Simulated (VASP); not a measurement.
Runs of VASP 6.6.1 on Ni5C2. The cell holds a slab with vacuum, 7 atoms: a = 2.492 Å, b = 2.492 Å, c = 23.486 Å, α = 90.00°, β = 90.00°, γ = 120.00°. The cell was built by a generator and needn't be a form met in nature.

| level | gap on the mesh (eV) | moment (μB) | largest force (eV/Å) |
| --- | --- | --- | --- |
| optB88-vdW | none | (c) | 0.19 |
| vdW-DF2 | none | 2.98 | 0.38 |
| rev-vdW-DF2 | none | 3.24 | (a) |
| optB86b-vdW | none | 3.27 | 0.31 |
| vdW-DF | none | 3.20 | (b) |

Alike in all rows: task single point; potentials or basis VASP PAW PBE potentials, release 64 (Ni, C); spin collinear, ferromagnetic start; cell as given; k mesh 12 × 12 × 1; cutoff (eV) 520; smearing fermi-dirac 0.05 eV.

Question: Estimate the missing entries.

Answer: (a) 0.29; (b) 0.20; (c) 3.14.

Caveats: the PAW data sets were made with another functional, which shifts forces and pressure a little.

A gap of «none» marks a metal or a gap under the smearing width.

Time and hardware: 5 timed runs behind this (inputs of 7 atoms) took 9.9 to 16 min of wall time each (median 10 min), on one MPI rank of Intel Xeon 6975P-C (Granite Rapids). The hosts were shared with other jobs.
